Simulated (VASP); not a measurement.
Consider the following.

```xyz
1
Lattice="0.0000 2.5754 2.5754 2.5754 0.0000 2.5754 2.5754 2.5754 0.0000" Properties=species:S:1:pos:R:3 pbc="T T T"
La     0.0000     0.0000     0.0000
```

These are PBEsol GGA, VASP's PBE PAW potentials (set 64) (plane waves; VASP) values and carry that method's errors. Numerical set-up: 400 eV cut-off, Gaussian smearing of 0.050 eV, potentials La.

Question: Predict the band gap (along the path) with the smallest direct gap where there is one.

Answer: 
The band gap (along the path) is none (metal, semimetal or under 0.01 eV).

Total energies compare only between runs with the same potentials, cut-off and functional.

The structure was generated: La was put into the fcc type (Fm-3m), which need not be its known phase. It was relaxed first, which changed the volume by -9 %.
